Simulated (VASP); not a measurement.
Given:

```
CELL_PARAMETERS angstrom
      2.15499    -3.73256     0.00000
      2.15499     3.73256     0.00000
      0.00000     0.00000     5.88009
ATOMIC_POSITIONS crystal
  Mn 0.00000 0.00000 0.50000
  Mn 0.00000 0.00000 0.00000
  Sb 0.33333 0.66667 0.25000
  Sb 0.66667 0.33333 0.75000
```
Starting moments (μB, in the order of the record's atoms Mn Mn Sb Sb): -3.4 -3.4 0.1 0.1.

Method: vdW-DF2, VASP's PBE PAW potentials (set 64) (plane waves; VASP 6.6.1). Numerical set-up: 520 eV cut-off, 8×8×5 Γ-centred mesh, first-order Methfessel-Paxton smearing of 0.10 eV, potentials Mn_pv Sb.

Unless said otherwise, spin-orbit coupling is left out, though it shifts the bands of the heavy elements here.

Problem. Predict the cell moment, energy per atom (σ→0), pressure, band gap (on the k-mesh) with the smallest direct gap where there is one.

Solution. 
| Quantity | Value |
|---|---|
| band gap (on the k-mesh) | none (metal, semimetal or under 0.01 eV) |
| cell moment | -6.94 μB |
| energy per atom (σ→0) | -3.250 eV/atom |
| pressure | -1.51 GPa |

Problem. Give the moment on each site (PAW-sphere projection).

Solution. 
```
site  moment (μB)
----  -----------
Mn1         -3.49
Mn2         -3.49
Sb3          0.12
Sb4          0.12
```

The absolute energy has meaning only against runs of the same code, potentials and settings.

The compound is MnSb in the NiAs type structure. This cell is one point of a volume scan, at 1.03 of the reference volume.
